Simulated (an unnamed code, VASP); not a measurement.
# Cross-check of AlGaAs2 (AlAs/GaAs(110) interface) between VASP and the unnamed code

Wanted: the spread between two codes on one cell, functional and k mesh. Of the first pair: The structure shown is the start of the unnamed-code relaxation below; VASP solves that cell, so the two are compared at the walk's first step.

Program: the unnamed code. Level of theory: plane waves, with VASP 6.6.1 beside it; PBE. Results are calculated unless marked as measured.

## 1. Set-up

The cell holds 32 atoms: 8 Al, 16 As and 8 Ga. Its edges and angles: a = 3.997 Å, b = 5.653 Å, c = 32.725 Å, α = 90.0°, β = 90.0°, γ = 90.0°. The structure's axis is c.

## 2. The unnamed code: relaxation, PBE

The unnamed code runs on its default PAW (the set named soft_2) files.

The two programs are compared at the cell with which this relaxation starts, whose forces are those of its first step.

File input.yaml:

```yaml
crystal:
  lattice:
    - [3.997274634, 0.0, 0.0]
    - [0.0, 5.653, 0.0]
    - [0.0, 0.0, 32.7253857839]
  atoms:
    - { symbol: Al, position: [0.0, 0.001683394, 0.0] }
    - { symbol: As, position: [0.5, 0.748316606, 0.0] }
    - { symbol: Al, position: [0.5, 0.501683394, 0.0623839519] }
    - { symbol: As, position: [0.0, 0.248316606, 0.0623839519] }
    - { symbol: Al, position: [0.0, 0.001683394, 0.1247679038] }
    - { symbol: As, position: [0.5, 0.748316606, 0.1247679038] }
    - { symbol: Al, position: [0.5, 0.501683394, 0.1871518557] }
    - { symbol: As, position: [0.0, 0.248316606, 0.1871518557] }
    - { symbol: Al, position: [0.0, 0.001683394, 0.2495358077] }
    - { symbol: As, position: [0.5, 0.748316606, 0.2495358077] }
    - { symbol: Al, position: [0.5, 0.501683394, 0.3119197596] }
    - { symbol: As, position: [0.0, 0.248316606, 0.3119197596] }
    - { symbol: Al, position: [0.0, 0.001683394, 0.3743037115] }
    - { symbol: As, position: [0.5, 0.748316606, 0.3743037115] }
    - { symbol: Al, position: [0.5, 0.501683394, 0.4366876634] }
    - { symbol: As, position: [0.0, 0.248316606, 0.4366876634] }
    - { symbol: Ga, position: [0.0, 0.001737675, 0.4991876634] }
    - { symbol: As, position: [0.5, 0.748262325, 0.4991876634] }
    - { symbol: Ga, position: [0.5, 0.501737675, 0.5618037115] }
    - { symbol: As, position: [0.0, 0.248262325, 0.5618037115] }
    - { symbol: Ga, position: [0.0, 0.001737675, 0.6244197596] }
    - { symbol: As, position: [0.5, 0.748262325, 0.6244197596] }
    - { symbol: Ga, position: [0.5, 0.501737675, 0.6870358077] }
    - { symbol: As, position: [0.0, 0.248262325, 0.6870358077] }
    - { symbol: Ga, position: [0.0, 0.001737675, 0.7496518557] }
    - { symbol: As, position: [0.5, 0.748262325, 0.7496518557] }
    - { symbol: Ga, position: [0.5, 0.501737675, 0.8122679038] }
    - { symbol: As, position: [0.0, 0.248262325, 0.8122679038] }
    - { symbol: Ga, position: [0.0, 0.001737675, 0.8748839519] }
    - { symbol: As, position: [0.5, 0.748262325, 0.8748839519] }
    - { symbol: Ga, position: [0.5, 0.501737675, 0.9375] }
    - { symbol: As, position: [0.0, 0.248262325, 0.9375] }
hamiltonian:
  xc: pbe
kpoints:
  mp_grid: { grid: [8, 6, 1] }
scf:
  occupations: { method: fermi_dirac, width: 0.01 }
  convergence: { dr2_threshold: 1.0e-09 }
output:
  eigenvalues: true
  write_potential: true
  write_density: true
  volumetric_format: npy
  elf: true
relax:
  cell: { fix: [a, b, alpha, beta, gamma] }
  f_tol: 0.01
  max_steps: 40
checkpoint:
  write: pbe.run
  compress: false
  write_wavefunctions: false
```

Command:

```sh
$ dft run input.yaml --threads 4 --pin off --max-ram 16384MiB --backend cpu --events-out ev --progress --plain --runs-dir out
```

Numbers of over 12 decimals in the logs are rounded to 6 here.

The program printed:

```text
Engine: dft, x86_64-unknown-linux-gnu
Pseudopotentials: kind: paw
Pseudopotential: Al, paw, valence charge 3, recommended cutoff 420 eV (normal), Al.paw
Pseudopotential: As, paw, valence charge 15, recommended cutoff 420 eV (normal), As.paw
Pseudopotential: Ga, paw, valence charge 13, recommended cutoff 420 eV (normal), Ga.paw
Functional definition: PBE
  parameter kappa = 0.804
  parameter beta = 0.066725
  exchange = pbe_x(kappa = kappa, mu = beta*pi^2/3)
  correlation = pbe_c(beta = beta)
Crystal: 32 atoms, lattice volume = 739.482 Å³
Basis set: ecut = 420 eV, 14515 PW (Γ), exchange–correlation on 54×80×450 points (8 copies of the dense FFT grid, shifted against one another)
Bands: 221, of which v1, the nominal top of the filled ones, is band 184 counted from 1 (183 counted from 0)
Symmetry: 4 space group operations
Space group: Pmn21 (ITA 31), of the structure as read, at distance tolerance 9.0e-5 Å
k-points: 20 of 48 (time reversal used)
Non-local potential: Al, projectors of the file, l = 0: 2, l = 1: 2, l = 2: 1
Non-local potential: As, projectors of the file, l = 0: 2, l = 1: 2, l = 2: 3, l = 3: 1
Non-local potential: Ga, projectors of the file, l = 0: 2, l = 1: 2, l = 2: 3, l = 3: 1
PAW form: soft (Blöchl's): semilocal exchange-correlation on the pseudo side does not see the compensation charge
PAW one-centre angular grid: Al, 110 points (default); XC on 64 Gauss nodes
PAW one-centre angular grid: As, 590 points (default); XC on 64 Gauss nodes
PAW one-centre angular grid: Ga, 590 points (default); XC on 64 Gauss nodes
Initial density: superposition of atomic densities (neutral atoms: chi_scale 0, normalization atom), corrected by the library's trained network
Initial wavefunctions: pseudopotential atomic-orbital guess
Functional: x = pbe(κ = 0.804, μ = 0.219515), c = pbe(β = 0.066725)
SCF iter   1: F=—  HF=-112275.649492 eV  |F-HF|=—  |Δ(HF+E_count)|=         —  Δρ=1.76e-3  dr2=7.01e-2  ethr=1.77e-3  ⟨swp⟩=6.0  Hψ=16202  notcnv=0  defer=99
preconditioner: auto → Resta (q_TF=auto, 2.429 Å⁻¹)  ε∞=3.6  [insulator: Δε(μ)=0.680 eV  Ē_g=12.288 eV  σ=0.010 eV  W_gap=1.00  n_scr=190 (ndim 8)  ℏωp=19.7 eV  f_vac=0.042  D(μ)=0.00/eV (n_scr^D=0)  ε∞_Penn≈3.6]
SCF iter   2: F=—  HF=-112275.628718 eV  |F-HF|=—  |Δ(HF+E_count)|=   2.08e-2  Δρ=9.52e-4  dr2=1.80e-2  ethr=1.90e-5  ⟨swp⟩=2.2  Hψ=7240  notcnv=0  defer=611
SCF iter   3: F=—  HF=-112275.626971 eV  |F-HF|=—  |Δ(HF+E_count)|=   1.75e-3  Δρ=4.86e-4  dr2=6.01e-3  ethr=4.88e-6  ⟨swp⟩=2.6  Hψ=5825  notcnv=0  defer=611
SCF iter   4: F=—  HF=-112275.626849 eV  |F-HF|=—  |Δ(HF+E_count)|=   1.22e-4  Δρ=1.83e-4  dr2=4.83e-4  ethr=1.63e-6  ⟨swp⟩=2.2  Hψ=4671  notcnv=0  defer=611
SCF iter   5: F=—  HF=-112275.627040 eV  |F-HF|=—  |Δ(HF+E_count)|=   1.91e-4  Δρ=1.01e-4  dr2=1.91e-4  ethr=1.31e-7  ⟨swp⟩=2.0  Hψ=5907  notcnv=0  defer=611
SCF iter   6: F=—  HF=-112275.627057 eV  |F-HF|=—  |Δ(HF+E_count)|=   1.70e-5  Δρ=3.24e-5  dr2=9.99e-6  ethr=5.19e-8  ⟨swp⟩=2.0  Hψ=5889  notcnv=0  defer=611
SCF iter   7: F=—  HF=-112275.627317 eV  |F-HF|=—  |Δ(HF+E_count)|=   2.60e-4  Δρ=1.04e-5  dr2=1.37e-6  ethr=2.72e-9  ⟨swp⟩=2.0  Hψ=5700  notcnv=0  defer=611
SCF iter   8: F=—  HF=-112275.627318 eV  |F-HF|=—  |Δ(HF+E_count)|=   1.45e-6  Δρ=4.97e-6  dr2=2.95e-7  ethr=3.71e-10  ⟨swp⟩=2.0  Hψ=7489  notcnv=0  defer=611
SCF iter   9: F=—  HF=-112275.627318 eV  |F-HF|=—  |Δ(HF+E_count)|=   1.39e-7  Δρ=1.19e-6  dr2=1.11e-8  ethr=8.01e-11  ⟨swp⟩=2.0  Hψ=5889  notcnv=0  defer=611
SCF iter  10: F=—  HF=-112275.627318 eV  |F-HF|=—  |Δ(HF+E_count)|=   2.11e-8  Δρ=3.62e-7  dr2=1.42e-9  ethr=3.02e-12  ⟨swp⟩=2.0  Hψ=7489  notcnv=0  defer=611
SCF iter  11: F=-112275.627318 eV  HF=-112275.627318 eV  |F-HF|=2.47e-10  |Δ(HF+E_count)|=   2.79e-9  Δρ=1.34e-7  dr2=1.36e-10  ethr=1.00e-12  ⟨swp⟩=13.2  Hψ=29773  notcnv=0
SCF 1 converged in 11 iterations: F = -112275.627318 eV  dr2 = 1.36e-10
  greatest PAW one-centre occupation: 0.999 electrons in one spin orbital (limit 2), on the As atom at site 25 (counted from 0), in its partial waves of l = 2
relax step   1: F+E_penalty+E_count = -112275.62731850 eV  Δ(F+E_penalty+E_count) = +0.000e0 eV  max|allowed force component| = 6.476e-2 eV/Å  Δτ_max = 0.0000 Å  P = +1.411 GPa  Ω = 739.482 Å³  fix = [a, b, alpha, beta, gamma]  reactions: a +2.407, b +1.798 GPa  (11 SCF iters, accepted)
Crystal: 32 atoms, lattice volume = 739.507 Å³
Initial density: handed on by an earlier stage of this run
Initial wavefunctions: those handed on with the density
iter 1 solved again at ethr=4.62e-8 eV; its pass at ethr=3.10e-3 eV (dr2=1.70e-4 eV) is discarded
SCF iter   1: F=—  HF=-112275.627891 eV  |F-HF|=—  |Δ(HF+E_count)|=         —  Δρ=1.98e-4  dr2=1.78e-4  ethr=4.62e-8  ⟨swp⟩=4.3  Hψ=14688  notcnv=0  defer=2
[...]
k-point 2: bands = [... 180 lower, 6.3943, 6.4029, 6.4373, 6.4444, 8.6253, 8.6460, 8.7660, 9.0156, ... 33 higher]
  k-point 19: bands = [... 180 lower, 5.9403, 5.9403, 6.1048, 6.1048, 8.3230, 8.3230, 9.2085, 9.2085, ... 33 higher]
--- Relaxed structure (2 steps of the walk, 2 accepted, 1 SCFs on fresh bases) ---
  F+E_penalty+E_count = -112275.62811404 eV   max|allowed force component| = 8.639e-3 eV/Å   (the final SCF, on the basis selected at the relaxed cell)
  cell:  # Å, volume = 739.5073 Å³
    - [3.997274634, 0.0, 0.0]
    - [0.0, 5.653, 0.0]
    - [0.0, 0.0, 32.726493]
  atoms:
    - { symbol: Al, position: [0, 0.00157066, -6.590886904480917e-6] }
    - { symbol: As, position: [0.500000, 0.749211, 3.159413393039029e-5] }
    - { symbol: Al, position: [0.500000, 0.501657, 0.062336] }
    - { symbol: As, position: [0, 0.248440, 0.062387] }
    - { symbol: Al, position: [0, 0.00167346, 0.124765] }
    - { symbol: As, position: [0.500000, 0.748457, 0.124743] }
    - { symbol: Al, position: [0.500000, 0.501696, 0.187142] }
    - { symbol: As, position: [0, 0.248428, 0.187154] }
    - { symbol: Al, position: [0, 0.0016957, 0.249546] }
    - { symbol: As, position: [0.500000, 0.748428, 0.249533] }
    - { symbol: Al, position: [0.500000, 0.501673, 0.311923] }
    - { symbol: As, position: [0, 0.248457, 0.311944] }
    - { symbol: Al, position: [0, 0.00165723, 0.374352] }
    - { symbol: As, position: [0.500000, 0.748440, 0.374300] }
    - { symbol: Al, position: [0.500000, 0.501571, 0.436694] }
    - { symbol: As, position: [0, 0.249211, 0.436656] }
    - { symbol: Ga, position: [0, 0.00158347, 0.499271] }
    - { symbol: As, position: [0.500000, 0.747414, 0.499157] }
    - { symbol: Ga, position: [0.500000, 0.501828, 0.561858] }
    - { symbol: As, position: [0, 0.248386, 0.561820] }
    - { symbol: Ga, position: [0, 0.00165635, 0.624416] }
    - { symbol: As, position: [0.500000, 0.748186, 0.624457] }
    - { symbol: Ga, position: [0.500000, 0.501636, 0.687050] }
    - { symbol: As, position: [0, 0.248179, 0.687027] }
    - { symbol: Ga, position: [0, 0.00163559, 0.749638] }
    - { symbol: As, position: [0.500000, 0.748179, 0.749661] }
    - { symbol: Ga, position: [0.500000, 0.501656, 0.812271] }
    - { symbol: As, position: [0, 0.248186, 0.812231] }
    - { symbol: Ga, position: [0, 0.00182754, 0.874830] }
    - { symbol: As, position: [0.500000, 0.748386, 0.874868] }
    - { symbol: Ga, position: [0.500000, 0.501583, 0.937417] }
    - { symbol: As, position: [0, 0.247414, 0.937530] }
```

Elapsed: 3.2 min, on 4 threads of Intel Xeon 6975P-C (Granite Rapids), shared host; peak memory 4.5 GiB.

The column dr2 measures how far the density is from self-consistency, as an energy; F and HF (Harris–Foulkes) agree once it is small.

## 3. VASP: single point, PBE, start cell, pair 1

The same cell, functional, mesh and smearing now go to VASP, with its own data sets.

Lines of VASP's logs that name or quote its potential files are left out.

File INCAR:

```
SYSTEM = AlGaAs2
PREC = Accurate
ENCUT = 400
EDIFF = 1E-06
NELM = 120
ISMEAR = -1
SIGMA = 0.01
LREAL = Auto
ALGO = Normal
GGA = PE
NBANDS = 128
LORBIT = 11
LWAVE = .FALSE.
LCHARG = .FALSE.
ISIF = 2
LASPH = .TRUE.
GGA_COMPAT = .FALSE.
EFERMI = MIDGAP
KPAR = 4
```

File POSCAR:

```
AlGaAs2
1.0
    3.9972750000      0.0000000000      0.0000000000
    0.0000000000      5.6530000000      0.0000000000
    0.0000000000      0.0000000000     32.7253860000
Al As Ga
8 16 8
Direct
    0.9999999374      0.0016833540      1.0000000000
    0.4999999374      0.5016833540      0.0623839547
    0.9999999374      0.0016833540      0.1247679095
    0.4999999374      0.5016833540      0.1871518490
    0.9999999374      0.0016833540      0.2495358038
    0.4999999374      0.5016833540      0.3119197433
    0.9999999374      0.0016833540      0.3743036980
    0.4999999374      0.5016833540      0.4366876528
    0.4999999374      0.7483166460      1.0000000000
    0.9999999374      0.2483166460      0.0623839547
    0.4999999374      0.7483166460      0.1247679095
    0.9999999374      0.2483166460      0.1871518490
    0.4999999374      0.7483166460      0.2495358038
    0.9999999374      0.2483166460      0.3119197433
    0.4999999374      0.7483166460      0.3743036980
    0.9999999374      0.2483166460      0.4366876528
    0.4999999374      0.7482623386      0.4991876643
    0.9999999374      0.2482623386      0.5618037019
    0.4999999374      0.7482623386      0.6244197547
    0.9999999374      0.2482623386      0.6870358076
    0.4999999374      0.7482623386      0.7496518452
    0.9999999374      0.2482623386      0.8122678981
    0.4999999374      0.7482623386      0.8748839509
    0.9999999374      0.2482623386      0.9374999885
    0.9999999374      0.0017376614      0.4991876643
    0.4999999374      0.5017376614      0.5618037019
    0.9999999374      0.0017376614      0.6244197547
    0.4999999374      0.5017376614      0.6870358076
    0.9999999374      0.0017376614      0.7496518452
    0.4999999374      0.5017376614      0.8122678981
    0.9999999374      0.0017376614      0.8748839509
    0.4999999374      0.5017376614      0.9374999885
```

File KPOINTS:

```
Automatic mesh
0
Gamma
8 6 1
0 0 0
```

Potentials, in the order of the species: Al, As and Ga_d (PBE family, release 64).

Command:

```sh
$ mpirun -np 4 vasp_std
```

The program printed:

```text
[banner, memory and clock lines left out]
running    4 mpi-ranks, on    1 nodes
[...]
LDA part: xc-table for (Slater+PW92), standard interpolation
 POSCAR, INCAR and KPOINTS ok, starting setup
[...]
entering main loop
       N       E                     dE             d eps       ncg     rms          rms(c)
DAV:   1     0.171888100751E+04    0.17189E+04   -0.69261E+04  5120   0.154E+03
DAV:   2     0.187775145091E+03   -0.15311E+04   -0.14723E+04  5928   0.414E+02
DAV:   3    -0.113627965748E+03   -0.30140E+03   -0.28103E+03  6320   0.158E+02
DAV:   4    -0.142649611100E+03   -0.29022E+02   -0.28579E+02  6688   0.474E+01
[...]
DAV:  14    -0.141123361126E+03   -0.84401E-05   -0.46708E-05  6216   0.369E-02    0.472E-03
DAV:  15    -0.141123362819E+03   -0.16937E-05   -0.61407E-06  5832   0.321E-02    0.219E-03
DAV:  16    -0.141123363089E+03   -0.26985E-06   -0.24569E-06  4048   0.883E-03
   1 F= -.14112336E+03 E0= -.14112336E+03  d E =-.547481E-17
```

Parts of OUTCAR (step 3):

```text
  Total       11.6290410      8.7280364      0.4777364      0.0000000      0.0000000      0.0000000
  in kB       25.1957153     18.9103401      1.0350734      0.0000000      0.0000000      0.0000000
  external PRESSURE =      15.0470429 kB  Pullay stress =       0.0000000 kB

 POSITION                                       TOTAL-FORCE (eV/Angst)
 -----------------------------------------------------------------------------------
      3.99727      0.00952      0.00000         0.000000     -0.020986     -0.025239
      1.99864      2.83602      2.04154         0.000000     -0.013299     -0.007249
      3.99727      0.00952      4.08308         0.000000     -0.006438     -0.000215
      1.99864      2.83602      6.12462         0.000000     -0.006278      0.000632
      3.99727      0.00952      8.16616         0.000000     -0.006278     -0.000632
      1.99864      2.83602     10.20769         0.000000     -0.006438      0.000215
      3.99727      0.00952     12.24923         0.000000     -0.013299      0.007249
      1.99864      2.83602     14.29077         0.000000     -0.020986      0.025239
      1.99864      4.23023      0.00000         0.000000      0.060878      0.035563
      3.99727      1.40373      2.04154         0.000000      0.013731      0.009757
      1.99864      4.23023      4.08308         0.000000      0.006260      0.002468
      3.99727      1.40373      6.12462         0.000000      0.007937      0.004304
      1.99864      4.23023      8.16616         0.000000      0.007937     -0.004304
      3.99727      1.40373     10.20769         0.000000      0.006260     -0.002468
[...]
-----------------------------------------------------------------------------------
    total drift:                                0.000854     -0.023891      0.000953

  FREE ENERGIE OF THE ION-ELECTRON SYSTEM (eV)
  ---------------------------------------------------
  free  energy   TOTEN  =      -141.1233630891 eV

  energy  without entropy=     -141.1233630891  energy(sigma->0) =     -141.12336309

[... 3 further parts left out ...]
[key lines of the parts left out:]
E-fermi :   4.3452
```

The run ends at a pressure of 1.50 GPa, with forces up to 0.071 eV/Å.

## 4. Comparison

Known differences besides the potentials themselves: the data sets hold 368 valence electrons in the unnamed code (on its default PAW (the set named soft_2) files) and 208 in VASP; the cutoff is 420 eV in the unnamed code and 400 eV in VASP (PREC = Accurate, projectors in real space). Total energies have different zeros and are not compared.

The largest component of a force difference here is 7 meV/Å.

## 5. The unnamed code: relaxation, PBE

This run makes the geometry at which the two programs are then compared.

The structure compared here is the end of the unnamed-code relaxation.

This is the run of step 2 again, met here at its other cell.

[end of part 1 of 2]

[Lines on the potential files, build, host, timing and source positions are cut from VASP's logs without a mark.]

[Logs are printed without paths, hosts, clocks, repeated set-up lines and the standing remarks that a program may print on its own settings, such as how far it seeks lower states.]

[Hosts, paths, dates, database ids (printed as entryN), source tags and the programs' standing remarks are cut or masked in the printed files.]

[VASP runs that did not converge can be left out without a line of their own.]
